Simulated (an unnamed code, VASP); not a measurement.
# Te2Mo: VASP beside the unnamed code, part 3 of 3

One calculation is typed for both programs; each brings its own data sets. How far apart do they land? The cell is taken from a series of runs on this material, whose earlier steps may have relaxed, scaled, displaced or heated it; both programs get it as it stands.

VASP 6.6.1 and the unnamed code.

So far: Starting point; VASP: zone-centre phonons, PBEsol, pair 1; the unnamed code: zone-centre phonons, PBEsol, pair 1; Side by side; the unnamed code: zone-centre phonons, PBEsol, pair 2; VASP: zone-centre phonons, PBEsol, pair 2.

## 8. VASP: zone-centre phonons, PBEsol, pair 3

Level of this step: PBEsol, no spin polarisation; plane waves and PAW (Mo_sv, Te) (VASP).

Second derivatives magnify differences that forces hide, and they need a tight electronic threshold.

INCAR

```
SYSTEM = Te2Mo
PREC = Accurate
ENCUT = 500
EDIFF = 1E-08
NELM = 120
ISMEAR = 0
SIGMA = 0.01
LREAL = .FALSE.
ALGO = Normal
GGA = PS
NBANDS = 19
LASPH = .TRUE.
LORBIT = 11
LWAVE = .FALSE.
LCHARG = .FALSE.
ISIF = 2
IBRION = 8
GGA_COMPAT = .FALSE.
EFERMI = MIDGAP
NELMDL = -8
KPAR = 2
```

POSCAR

```
Te2Mo
1.0
    3.5258858482      0.0000000000      0.0000000000
   -1.7629429241      3.0232739756      0.0000000000
    0.0000000000      0.0000000000     31.0000000000
Mo Te
1 2
Direct
    0.3327911264      0.6655822529      0.3225806452
    0.6669377701      0.3338755402      0.3805370835
    0.6669377701      0.3338755402      0.2646242068
```

KPOINTS

```
Automatic mesh
0
Gamma
9 9 1
0 0 0
```

Potentials, in the order of the species: Mo_sv and Te (PBE family, release 64).

Command:

```sh
$ mpirun -np 2 vasp_std
```

Numbers of over 12 decimals in the logs are rounded to 6 here.

Log:

```text
[... set-up lines as in an earlier step ...]
 entering main loop
       N       E                     dE             d eps       ncg     rms          rms(c)
DAV:   1     0.132732848612E+03    0.13273E+03   -0.12002E+04  1350   0.967E+02
DAV:   2    -0.848173065247E+01   -0.14121E+03   -0.13808E+03  1306   0.192E+02
DAV:   3    -0.201281275210E+02   -0.11646E+02   -0.11491E+02  1336   0.479E+01
DAV:   4    -0.203767603325E+02   -0.24863E+00   -0.24787E+00  1372   0.725E+00
[...]
DAV:  29    -0.196113102886E+02   -0.21259E-07    0.29379E-09   679   0.411E-05    0.481E-05
DAV:  30    -0.196113103010E+02   -0.12377E-07    0.29849E-09   627   0.235E-05    0.103E-05
DAV:  31    -0.196113103028E+02   -0.18194E-08    0.30462E-09   616   0.982E-06
   1 F= -.19611310E+02 E0= -.19611310E+02  d E =0.000000E+00
 Linear response reoptimize wavefunctions to high precision
DAV:   1    -0.196113103040E+02   -0.11273E-08    0.30585E-09   595   0.108E-05
DAV:   2    -0.196113103039E+02    0.52751E-10    0.30547E-09   616   0.317E-06
[...]
RMM:  10    -0.369814018416E-01    0.19679E-06    0.60635E-08  1784   0.676E-05    0.136E-05
RMM:  11    -0.369813857213E-01    0.16120E-07    0.15472E-09  1727   0.280E-05    0.813E-06
RMM:  12    -0.369813789166E-01    0.68047E-08    0.13169E-09  1759   0.144E-05    0.482E-06
 first order change of Fermi-energy   0.43701E-02
 force on displaced ion       2 direction 2 :  -0.000  -6.910  -0.100
 Linear response progress:
  Degree of freedom:   6/  6
       N       E                     dE             d eps       ncg     rms          rms(c)
RMM:   1    -0.910519697994E-01   -0.91052E-01    0.21279E-02  2319   0.110E+00
RMM:   2    -0.864624254685E-01    0.45895E-02   -0.59337E-03  1636   0.343E-01    0.190E-01
RMM:   3    -0.863537330521E-01    0.10869E-03   -0.10339E-03  1514   0.172E-01    0.182E-01
RMM:   4    -0.862893260402E-01    0.64407E-04   -0.14957E-04  1484   0.720E-02    0.123E-01
[...]
RMM:  19    -0.863248571768E-01   -0.16972E-07   -0.46268E-08  1770   0.353E-05    0.441E-05
RMM:  20    -0.863248781120E-01   -0.20935E-07   -0.24848E-08  1804   0.354E-05    0.181E-05
RMM:  21    -0.863248806100E-01   -0.24980E-08   -0.12780E-09  1767   0.220E-05    0.666E-06
 first order change of Fermi-energy   0.12332E+01
 force on displaced ion       2 direction 3 :   0.000  -0.099 -12.698
 Linear response finished
```

From OUTCAR (step 8):

```text
  Total       -0.5344716     -0.0850210      0.1015789      0.0000000      0.0000000      0.0000000
  in kB       -2.5913599     -0.4122204      0.4925007      0.0000000      0.0000000      0.0000000
  external PRESSURE =      -0.8370265 kB  Pullay stress =       0.0000000 kB

 POSITION                                       TOTAL-FORCE (eV/Angst)
 -----------------------------------------------------------------------------------
     -0.00000      2.01224     10.00000        -0.000000     -0.000405      0.000000
      1.76294      1.00940     11.79665         0.000000      0.000202      0.030640
      1.76294      1.00940      8.20335         0.000000      0.000202     -0.030640
 -----------------------------------------------------------------------------------
    total drift:                                0.000001     -0.000255      0.000019

[... 1 part as in an earlier step ...]

[... 1 further part left out ...]
```

## 9. The unnamed code: zone-centre phonons, PBEsol, pair 3

The same cell, functional and mesh now go to the unnamed code, which takes its cutoff from its data sets.

The cell is taken from a series of runs on this material, whose earlier steps may have relaxed, scaled, displaced or heated it; both programs get it as it stands.

input.yaml

```yaml
crystal:
  lattice:
    - [3.5258858482, 0.0, 0.0]
    - [-1.7629429241, 3.0232739756, 0.0]
    - [0.0, 0.0, 31.0]
  atoms:
    - { symbol: Mo, position: [0.3327911264, 0.6655822529, 0.3225806452] }
    - { symbol: Te, position: [0.6669377701, 0.3338755402, 0.3805370835] }
    - { symbol: Te, position: [0.6669377701, 0.3338755402, 0.2646242068] }
  periodic: [true, true, false]
kpoints:
  mp_grid: { grid: [9, 9, 1] }
hamiltonian:
  xc: pbesol
  pseudopotentials: { kind: paw, paw: { folder: soft_1 }, xc_functional: pbe }
scf:
  occupations: { method: fixed }
output:
  eigenvalues: true
phonons:
  method: dfpt
```

Command:

```sh
$ dft run input.yaml --threads 4 --pin off --max-ram 16384MiB --backend cpu --events-out ev --progress --plain --runs-dir out
```

Log:

```text
[...]
Crystal: 3 atoms, lattice volume = 330.451 Å³
Basis set: ecut = 420 eV, 6417 PW (Γ), exchange–correlation on 48×48×432 points (8 copies of the dense FFT grid, shifted against one another)
Bands: 28, of which v1, the nominal top of the filled ones, is band 23 counted from 1 (22 counted from 0)
Symmetry: 4 space group operations
[...]
k-point 24: bands = [... 19 lower, -7.7947, -7.2366, -6.1464, -5.3191, -3.5583, -3.2057, -2.7901, -1.3122, ... 1 higher]
  ° read free of the cell's end (the report's vacuum.weakly_bound_levels)
[...]
ASR residual: 1.102e-4 → 0.000e0 eV/Å²; symmetrization residual: 6.361e-5 eV/Å²
[...]
ASR residual per site (eV/Å²): 1.10e-4 8.53e-5 4.30e-5
  Γ frequencies (cm⁻¹): 0.00 0.00 0.00 117.86 118.06 173.22 237.00 238.12 294.58
[...]
[key lines of the parts left out:]
SCF converged after 13 iterations
Free energy (F): -18701.482479 eV
Fermi energy:    -4.946535 eV
```

Elapsed: 69 s, on 4 threads of Arm Neoverse V1, shared host; peak memory 1.2 GiB.

## 10. Differences

What differs besides the data sets and the points named for the pairs above, as far as they apply: the data sets hold 46 valence electrons in the unnamed code (on its PAW soft_1 files) and 26 in VASP. Total energies have different zeros and are not compared.

The two programs side by side:

```csv
quantity,unnamed code,VASP,difference
optical mode 1 (cm⁻¹),117.9,117.9,-0.05 %
optical mode 2 (cm⁻¹),118.1,118.1,-0.05 %
optical mode 3 (cm⁻¹),173.2,173.9,-0.40 %
optical mode 4 (cm⁻¹),237.0,237.2,-0.08 %
optical mode 5 (cm⁻¹),238.1,238.2,-0.03 %
optical mode 6 (cm⁻¹),294.6,295.5,-0.31 %
```

Modes are paired by rising frequency, not by their patterns, so a pair may set unlike modes beside each other; they are those without the splitting of longitudinal modes. Where the cell holds vacuum, a pressure given here is an average over it and none of the material.

## 11. Outcome

```
r.m.s. difference of the optical zone-centre modes, each program's sorted by frequency (zone-centre phonons, PBEsol, pair 1) : 0.44 cm⁻¹
r.m.s. difference of the optical zone-centre modes, each program's sorted by frequency (zone-centre phonons, PBEsol, pair 2) : 0.46 cm⁻¹
r.m.s. difference of the optical zone-centre modes, each program's sorted by frequency (zone-centre phonons, PBEsol, pair 3) : 0.48 cm⁻¹
```

In words: The r.m.s. difference of the optical zone-centre modes, each program's sorted by frequency is 0.44 cm⁻¹ (zone-centre phonons, PBEsol, pair 1). The data sets hold unlike numbers of valence electrons (46 in the unnamed code and 26 in VASP), so part of the differences may come from the potentials. How closely two codes agree says nothing of how well the functional describes the real material.

[Lines on the potential files, build, host, timing and source positions are cut from VASP's logs without a mark.]

[Logs are printed without paths, hosts, clocks, repeated set-up lines and the standing remarks that a program may print on its own settings, such as how far it seeks lower states.]

[Hosts, paths, dates, database ids (printed as entryN), source tags and the programs' standing remarks are cut or masked in the printed files.]

[VASP runs that did not converge can be left out without a line of their own.]
